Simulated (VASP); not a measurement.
Output of a VASP run:

### OUTCAR
```
 ion  position               nearest neighbor table
   1  0.000  0.000  0.000-   2 2.57   3 2.57   3 2.57   2 2.57   3 2.57   2 2.57
   2  0.333  0.667  0.244-   1 2.57   1 2.57   1 2.57
   3  0.667  0.333  0.756-   1 2.57   1 2.57   1 2.57
  LATTYP: Found a hexagonal cell.
 ALAT       =     3.6511133967
 C/A-ratio  =     1.6554044805
 Subroutine PRICEL returns:
 Original cell was already a primitive cell.
 Subroutine GETGRP returns: Found 12 space group operations
The static configuration has the point symmetry D_3d.
The dynamic configuration has the point symmetry D_3d.
 Subroutine INISYM returns: Found 12 space group operations
 Subroutine IBZKPT returns following result:
 Found     50 irreducible k-points:

 Following reciprocal coordinates:
            Coordinates               Weight
  0.000000  0.000000  0.000000      1.000000
  0.111111 -0.000000  0.000000      6.000000
  0.222222 -0.000000  0.000000      6.000000
  0.333333 -0.000000  0.000000      6.000000
  0.444444 -0.000000  0.000000      6.000000
  0.111111  0.111111  0.000000      6.000000
  0.222222  0.111111  0.000000     12.000000
  0.333333  0.111111  0.000000     12.000000
  0.444444  0.111111  0.000000      6.000000
  0.222222  0.222222  0.000000      6.000000
  0.333333  0.222222  0.000000     12.000000
  0.333333  0.333333  0.000000      2.000000
  0.000000  0.000000  0.200000      2.000000
  0.111111 -0.000000  0.200000      6.000000
 -0.000000  0.111111  0.200000      6.000000
  0.222222 -0.000000  0.200000      6.000000
 -0.000000  0.222222  0.200000      6.000000
  0.333333 -0.000000  0.200000      6.000000
 -0.000000  0.333333  0.200000      6.000000
  0.444444 -0.000000  0.200000      6.000000
 -0.000000  0.444444  0.200000      6.000000
  0.111111  0.111111  0.200000     12.000000
  0.222222  0.111111  0.200000     12.000000
 -0.111111  0.333333  0.200000     12.000000
  0.333333  0.111111  0.200000     12.000000
 -0.111111  0.444444  0.200000     12.000000
  0.444444  0.111111  0.200000     12.000000
  0.222222  0.222222  0.200000     12.000000
  0.333333  0.222222  0.200000     12.000000
 -0.222222 -0.444444  0.200000     12.000000
  0.333333  0.333333  0.200000      4.000000
  0.000000  0.000000  0.400000      2.000000
  0.111111 -0.000000  0.400000      6.000000
 -0.000000  0.111111  0.400000      6.000000
  0.222222 -0.000000  0.400000      6.000000
 -0.000000  0.222222  0.400000      6.000000
  0.333333 -0.000000  0.400000      6.000000
 -0.000000  0.333333  0.400000      6.000000
  0.444444 -0.000000  0.400000      6.000000
 -0.000000  0.444444  0.400000      6.000000
   k-points           NKPTS =     50   k-points in BZ     NKDIM =     50   number of bands    NBANDS=     17
   number of dos      NEDOS =    601   number of ions     NIONS =      3
   total plane-waves  NPLWV =  23040
   dimension x,y,z NGX =    24 NGY =   24 NGZ =   40
   dimension x,y,z NGXF=    48 NGYF=   48 NGZF=   80
   ions per type =               1   2
   PREC   = accura    normal or accurate (medium, high low for compatibility)
   ISTART =      0    job   : 0-new  1-cont  2-samecut
   ICHARG =      2    charge: 1-file 2-atom 10-const
   ISPIN  =      1    spin polarized calculation?
   LNONCOLLINEAR =      F non collinear calculations
   LSORBIT =      F    spin-orbit coupling
   INIWAV =      1    electr: 0-lowe 1-rand  2-diag
   ENCUT  =  400.0 eV  29.40 Ry    5.42 a.u.   5.95  5.95  9.86*2*pi/ulx,y,z
   NELM   =    100;   NELMIN=  2; NELMDL= -5     # of ELM steps
   EDIFF  = 0.1E-06   stopping-criterion for ELM
   LREAL  =      F    real-space projection
   NLSPLINE    = F    spline interpolate recip. space projectors
   LMAXMIX     =    4 max onsite mixed and CHGCAR
   VOSKOWN=      0    Vosko Wilk Nusair interpolation
   EDIFFG = 0.1E-05   stopping-criterion for IOM
   NSW    =      0    number of steps for IOM
...
```

**OSZICAR**
```
       N       E                     dE             d eps       ncg     rms          rms(c)
DAV:   1     0.179844402879E+03    0.17984E+03   -0.11135E+04  1716   0.153E+03
DAV:   2     0.387763976113E+01   -0.17597E+03   -0.17317E+03  1929   0.365E+02
DAV:   3    -0.142049691364E+02   -0.18083E+02   -0.17907E+02  2127   0.115E+02
DAV:   4    -0.147161074585E+02   -0.51114E+00   -0.51055E+00  2271   0.211E+01
DAV:   5    -0.147298087860E+02   -0.13701E-01   -0.13700E-01  2595   0.320E+00    0.849E+00
DAV:   6    -0.143087952405E+02    0.42101E+00   -0.98490E-01  2538   0.122E+01    0.592E+00
DAV:   7    -0.142749193227E+02    0.33876E-01   -0.27217E-01  2309   0.406E+00    0.153E+00
DAV:   8    -0.142719419862E+02    0.29773E-02   -0.27934E-02  2275   0.182E+00    0.607E-01
DAV:   9    -0.142719378241E+02    0.41621E-05   -0.20051E-03  2165   0.367E-01    0.131E-01
DAV:  10    -0.142719380337E+02   -0.20953E-06   -0.25626E-04  2434   0.124E-01    0.747E-02
DAV:  11    -0.142719616670E+02   -0.23633E-04   -0.44837E-05  2054   0.436E-02    0.127E-02
DAV:  12    -0.142719627545E+02   -0.10875E-05   -0.21556E-06  2425   0.120E-02    0.118E-02
DAV:  13    -0.142719638935E+02   -0.11390E-05   -0.20395E-06  1966   0.102E-02    0.198E-03
DAV:  14    -0.142719638933E+02    0.11960E-09   -0.93037E-08  1961   0.210E-03
   1 F= -.14271964E+02 E0= -.14271964E+02  d E =0.000000E+00
```

**OUTCAR**
```
------------------------ aborting loop because EDIFF is reached ----------------------------------------
  FORCE on cell =-STRESS in cart. coord.  units (eV):
  Direction    XX          YY          ZZ          XY          YZ          ZX
  --------------------------------------------------------------------------------------
  Total       -0.0167456     -0.0167456      0.0100661      0.0000000     -0.0000000     -0.0000000
  in kB       -0.3845047     -0.3845047      0.2311332      0.0000000     -0.0000000     -0.0000000
  external PRESSURE =      -0.1792921 kB  Pullay stress =       0.0000000 kB
  volume of cell :       69.78
      direct lattice vectors                 reciprocal lattice vectors
     1.825556579 -3.161957023  0.000000000     0.273889074 -0.158129917  0.000000000
     1.825556579  3.161957023  0.000000000     0.273889074  0.158129917  0.000000000
     0.000000000  0.000000000  6.044069476     0.000000000  0.000000000  0.165451440
  FREE ENERGIE OF THE ION-ELECTRON SYSTEM (eV)
  ---------------------------------------------------
  free  energy   TOTEN  =       -14.2719638933 eV

  energy  without entropy=      -14.2719638933  energy(sigma->0) =      -14.27196389

 total charge

# of ion       s       p       d       tot
------------------------------------------
    1        1.021   1.057  10.148  12.226
    2        1.360   2.313   0.000   3.673
    3        1.360   2.313   0.000   3.673
--------------------------------------------------
tot          3.741   5.682  10.148  19.572
```
(Selected blocks of OUTCAR.)

File POSCAR:
```
SnS2
1
    1.8255565787    -3.1619570227     0.0000000000
    1.8255565787     3.1619570227     0.0000000000
    0.0000000000     0.0000000000     6.0440694758
Sn S
1 2
Direct
  0.0000000000   0.0000000000   0.0000000000
  0.3333330000   0.6666670000   0.2437935653
  0.6666670000   0.3333330000   0.7562064347
```

Task: Write an INCAR and KPOINTS that could have produced this output.

Result: This is not unique; one that fits is the input of the run itself, PBEsol GGA, plane waves, VASP's PBE PAW potentials (set 64).

INCAR:
```
# general
SYSTEM  = SnS2
PREC    = Accurate
ENCUT   = 400
LREAL   = .False.
LASPH   = .True.   # aspherical one-centre terms

# electronic loop
EDIFF   = 1E-7   # SCF stop (eV)
NELM    = 100
ALGO    = Normal
LMAXMIX = 4   # l cut-off of mixed one-centre charges

# smearing
ISMEAR  = -5

# functional
GGA     = PS   # PBEsol

# ions
ISIF    = 2

# output
LWAVE   = .False.
LCHARG  = .True.
LORBIT  = 11   # lm-projected
NEDOS   = 601
```

File KPOINTS:
```
Regular mesh
0
gamma
  9 9 5
0 0 0
```

POTCAR, in this order: Sn_d S (PBE.64 set). Program: vasp_std.

Without a dispersion term in the relaxation, distances and binding between the weakly bound layers, chains or molecules are unreliable, and so is what depends on them.

The compound is SnS2 in the 1T layered structure. It was relaxed first.
